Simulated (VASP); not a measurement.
Computed with PBEsol GGA, VASP's PBE PAW potentials (set 64) (plane waves; VASP).

A VASP calculation is set up with these files.

**POSCAR**
```
BaZnF4
1
    2.1007989978    -7.2480721162     0.0000000000
    2.1007989978     7.2480721162     0.0000000000
    0.0000000000     0.0000000000     5.8318711600
Ba Zn F
2 2 8
Direct
  0.8541395465   0.1458604535   0.9617172113
  0.1458604535   0.8541395465   0.4617172113
  0.4119851153   0.5880148847   0.4996546677
  0.5880148847   0.4119851153   0.9996546677
  0.9236852881   0.0763147119   0.5111473080
  0.0763147119   0.9236852881   0.0111473080
  0.4712064919   0.5287935081   0.8242110862
  0.5287935081   0.4712064919   0.3242110862
  0.6992443371   0.3007556629   0.2031298596
  0.3007556629   0.6992443371   0.7031298596
  0.6693722543   0.3306277457   0.7286198672
  0.3306277457   0.6693722543   0.2286198672
```

**INCAR**
```
SYSTEM = BaZnF4
PREC = Accurate; ENCUT = 520; LREAL = F
LASPH = T
EDIFF = 1E-6; NELM = 100; ALGO = Normal
LMAXMIX = 4
ISMEAR = 0; SIGMA = 0.05
GGA = PS
IBRION = 2; NSW = 60; ISIF = 3
EDIFFG = -0.02
LWAVE = F; LCHARG = F
```

File KPOINTS:
```
Automatic mesh
0
Gamma
5 5 4
0 0 0
```

POTCAR, in this order: Ba_sv Zn F (PBE.64 set). Program: vasp_std.

Output of the run:

File OSZICAR:
```
       N       E                     dE             d eps       ncg     rms          rms(c)
DAV:   1     0.128263193919E+04    0.12826E+04   -0.49293E+04  3240   0.187E+03
DAV:   2     0.104257599717E+03   -0.11784E+04   -0.11257E+04  3672   0.501E+02
DAV:   3    -0.571504561752E+02   -0.16141E+03   -0.15956E+03  3476   0.201E+02
DAV:   4    -0.650192804752E+02   -0.78688E+01   -0.78266E+01  4064   0.435E+01
DAV:   5    -0.652429501138E+02   -0.22367E+00   -0.22351E+00  4896   0.694E+00    0.173E+01
DAV:   6    -0.600707785128E+02    0.51722E+01   -0.19713E+01  4396   0.427E+01    0.107E+01
DAV:   7    -0.602280041052E+02   -0.15723E+00   -0.43006E+00  3904   0.104E+01    0.691E+00
DAV:   8    -0.602737948655E+02   -0.45791E-01   -0.16680E+00  4632   0.192E+01    0.229E+00
DAV:   9    -0.601770013054E+02    0.96794E-01   -0.34703E-01  4952   0.144E+01    0.798E-01
DAV:  10    -0.601776874032E+02   -0.68610E-03   -0.20656E-01  4716   0.620E+00    0.366E-01
DAV:  11    -0.601791945410E+02   -0.15071E-02   -0.40855E-02  4472   0.185E+00    0.182E-01
DAV:  12    -0.601798543179E+02   -0.65978E-03   -0.72896E-03  4144   0.672E-01    0.762E-02
DAV:  13    -0.601797984990E+02    0.55819E-04   -0.10301E-03  4688   0.621E-01    0.301E-02
DAV:  14    -0.601798709053E+02   -0.72406E-04   -0.19767E-04  4524   0.168E-01    0.404E-02
DAV:  15    -0.601798498197E+02    0.21086E-04   -0.19508E-04  4848   0.179E-01    0.114E-02
DAV:  16    -0.601798516450E+02   -0.18253E-05   -0.37140E-05  3876   0.322E-02    0.109E-02
DAV:  17    -0.601798507723E+02    0.87273E-06   -0.10092E-05  3592   0.189E-02    0.491E-03
DAV:  18    -0.601798508160E+02   -0.43738E-07   -0.61037E-07  2144   0.636E-03
   1 F= -.60179851E+02 E0= -.60179851E+02  d E =-.601799E+02
       N       E                     dE             d eps       ncg     rms          rms(c)
DAV:   1    -0.601805590700E+02   -0.70830E-03   -0.15966E-01  3280   0.216E+00    0.184E-01
DAV:   2    -0.601805285870E+02    0.30483E-04   -0.59447E-03  3724   0.483E-01    0.686E-02
DAV:   3    -0.601804614135E+02    0.67174E-04   -0.13118E-04  4704   0.102E-01    0.351E-02
DAV:   4    -0.601804370470E+02    0.24367E-04   -0.53072E-05  4880   0.722E-02    0.838E-03
DAV:   5    -0.601804368321E+02    0.21488E-06   -0.13118E-05  3720   0.246E-02    0.385E-03
DAV:   6    -0.601804364999E+02    0.33218E-06   -0.95653E-07  1968   0.133E-02
   2 F= -.60180436E+02 E0= -.60180436E+02  d E =-.585684E-03
       N       E                     dE             d eps       ncg     rms          rms(c)
DAV:   1    -0.601811499373E+02   -0.71311E-03   -0.30064E-01  3248   0.297E+00    0.252E-01
DAV:   2    -0.601810950626E+02    0.54875E-04   -0.11258E-02  3724   0.668E-01    0.940E-02
DAV:   3    -0.601809692150E+02    0.12585E-03   -0.24899E-04  4704   0.139E-01    0.483E-02
DAV:   4    -0.601809232271E+02    0.45988E-04   -0.99509E-05  4876   0.996E-02    0.115E-02
DAV:   5    -0.601809230988E+02    0.12836E-06   -0.24795E-05  3740   0.338E-02    0.535E-03
DAV:   6    -0.601809226317E+02    0.46707E-06   -0.20523E-06  2460   0.184E-02
   3 F= -.60180923E+02 E0= -.60180923E+02  d E =-.107182E-02
       N       E                     dE             d eps       ncg     rms          rms(c)
DAV:   1    -0.601816951071E+02   -0.77201E-03   -0.12025E+00  3240   0.595E+00    0.502E-01
DAV:   2    -0.601814723009E+02    0.22281E-03   -0.44671E-02  3716   0.134E+00    0.188E-01
DAV:   3    -0.601809689165E+02    0.50338E-03   -0.10120E-03  4704   0.270E-01    0.957E-02
DAV:   4    -0.601807875885E+02    0.18133E-03   -0.38252E-04  4876   0.200E-01    0.228E-02
DAV:   5    -0.601807885216E+02   -0.93313E-06   -0.98553E-05  3748   0.674E-02    0.107E-02
DAV:   6    -0.601807877497E+02    0.77191E-06   -0.11004E-05  4476   0.359E-02    0.607E-03
DAV:   7    -0.601807870594E+02    0.69026E-06   -0.15496E-06  1976   0.936E-03
   4 F= -.60180787E+02 E0= -.60180787E+02  d E =-.936243E-03
       N       E                     dE             d eps       ncg     rms          rms(c)
DAV:   1    -0.601813809846E+02   -0.59323E-03   -0.44282E-01  3240   0.360E+00    0.308E-01
DAV:   2    -0.601812894485E+02    0.91536E-04   -0.16790E-02  3680   0.799E-01    0.114E-01
DAV:   3    -0.601811044399E+02    0.18501E-03   -0.34940E-04  4696   0.176E-01    0.594E-02
DAV:   4    -0.601810369427E+02    0.67497E-04   -0.15826E-04  4876   0.118E-01    0.141E-02
DAV:   5    -0.601810382197E+02   -0.12770E-05   -0.35425E-05  3724   0.398E-02    0.657E-03
DAV:   6    -0.601810387121E+02   -0.49239E-06   -0.37716E-06  3044   0.231E-02
   5 F= -.60181039E+02 E0= -.60181039E+02  d E =-.118790E-02
       N       E                     dE             d eps       ncg     rms          rms(c)
DAV:   1    -0.601811188861E+02   -0.80666E-04   -0.12909E-01  3248   0.186E+00    0.601E-02
DAV:   2    -0.601814615378E+02   -0.34265E-03   -0.36761E-03  3576   0.299E-01    0.307E-02
DAV:   3    -0.601814535325E+02    0.80053E-05   -0.36004E-05  4584   0.397E-02    0.208E-02
DAV:   4    -0.601814462500E+02    0.72825E-05   -0.18507E-05  4536   0.411E-02    0.422E-03
DAV:   5    -0.601814467885E+02   -0.53853E-06   -0.87231E-06  3784   0.157E-02
   6 F= -.60181447E+02 E0= -.60181447E+02  d E =-.408076E-03
       N       E                     dE             d eps       ncg     rms          rms(c)
DAV:   1    -0.601793221933E+02    0.21241E-02   -0.11625E+00  3240   0.557E+00    0.182E-01
DAV:   2    -0.601824279758E+02   -0.31058E-02   -0.33348E-02  3600   0.899E-01    0.928E-02
DAV:   3    -0.601823555922E+02    0.72384E-04   -0.32834E-04  4728   0.132E-01    0.619E-02
DAV:   4    -0.601822923806E+02    0.63212E-04   -0.17221E-04  4268   0.109E-01    0.139E-02
DAV:   5    -0.601822963414E+02   -0.39608E-05   -0.69586E-05  3872   0.462E-02    0.109E-02
DAV:   6    -0.601822958240E+02    0.51737E-06   -0.18371E-05  4528   0.347E-02    0.614E-03
DAV:   7    -0.601822953833E+02    0.44071E-06   -0.32132E-06  2408   0.156E-02
   7 F= -.60182295E+02 E0= -.60182295E+02  d E =-.125667E-02
```

File OUTCAR:
```
------------------------ aborting loop because EDIFF is reached ----------------------------------------
  FORCE on cell =-STRESS in cart. coord.  units (eV):
  Direction    XX          YY          ZZ          XY          YZ          ZX
  --------------------------------------------------------------------------------------
  Total       -0.2245288     -0.0458868     -0.0621866      0.0000000      0.0000000      0.0000000
  in kB       -2.0212802     -0.4130876     -0.5598233      0.0000000      0.0000000      0.0000000
  external PRESSURE =      -0.9980637 kB  Pullay stress =       0.0000000 kB
  volume of cell :      177.97
      direct lattice vectors                 reciprocal lattice vectors
     2.106105791 -7.246370461  0.000000000     0.237404978 -0.069000060  0.000000000
     2.106105791  7.246370461  0.000000000     0.237404978  0.069000060  0.000000000
     0.000000000  0.000000000  5.830762943     0.000000000  0.000000000  0.171504143
 POSITION                                       TOTAL-FORCE (eV/Angst)
 -----------------------------------------------------------------------------------
      2.10611     -5.12395      5.59639         0.000000      0.013330     -0.008091
      2.10611      5.12395      2.68100         0.000000     -0.013330     -0.008091
      2.10611      1.27611      2.91038         0.000000     -0.016739      0.010637
      2.10611     -1.27611      5.82576         0.000000      0.016739      0.010637
      2.10611     -6.13583      2.98921         0.000000      0.007607      0.008885
      2.10611      6.13583      0.07383         0.000000     -0.007607      0.008885
      2.10611      0.42692      4.81885         0.000000      0.010538      0.015022
      2.10611     -0.42692      1.90346         0.000000     -0.010538      0.015022
      2.10611     -2.89179      1.17849         0.000000      0.009808     -0.016824
      2.10611      2.89179      4.09387         0.000000     -0.009808     -0.016824
      2.10611     -2.45358      4.24658         0.000000      0.007962     -0.009628
      2.10611      2.45358      1.33120         0.000000     -0.007962     -0.009628
 -----------------------------------------------------------------------------------
    total drift:                                0.000000     -0.000000      0.001611
  FREE ENERGIE OF THE ION-ELECTRON SYSTEM (eV)
  ---------------------------------------------------
  free  energy   TOTEN  =       -60.1822953833 eV

  energy  without entropy=      -60.1822953833  energy(sigma->0) =      -60.18229538

 reached required accuracy - stopping structural energy minimisation
```
(Selected blocks of OUTCAR.)

CONTCAR:
```
BaZnF4
   1.00000000000000
     2.1061057914414079   -7.2463704613836395    0.0000000000000000
     2.1061057914414079    7.2463704613836395    0.0000000000000000
     0.0000000000000000    0.0000000000000000    5.8307629427204661
  Ba              Zn              F
     2     2     8
Direct
     0.8535530647019642    0.1464469352980357    0.9598032857984815
     0.1464469352980357    0.8535530647019642    0.4598032857984814
     0.4119486636081161    0.5880513363918840    0.4991420513046402
     0.5880513363918840    0.4119486636081161    0.9991420513046402
     0.9233726255871920    0.0766273744128079    0.5126616776638762
     0.0766273744128079    0.9233726255871920    0.0126616776638761
     0.4705425846381819    0.5294574153618180    0.8264518809753758
     0.5294574153618180    0.4705425846381819    0.3264518809753757
     0.6995338396556101    0.3004661603443899    0.2021151747000315
     0.3004661603443899    0.6995338396556101    0.7021151747000316
     0.6692974306377311    0.3307025693622689    0.7283059295575928
     0.3307025693622689    0.6692974306377311    0.2283059295575927
```

The structure comes from a computed database's BaZnF4 entry (Cmc2_1); how it stands against other phases isn't given here. This run relaxes it. Symmetry was kept, so distortions that lower it aren't found. The start is the result of an earlier pass.
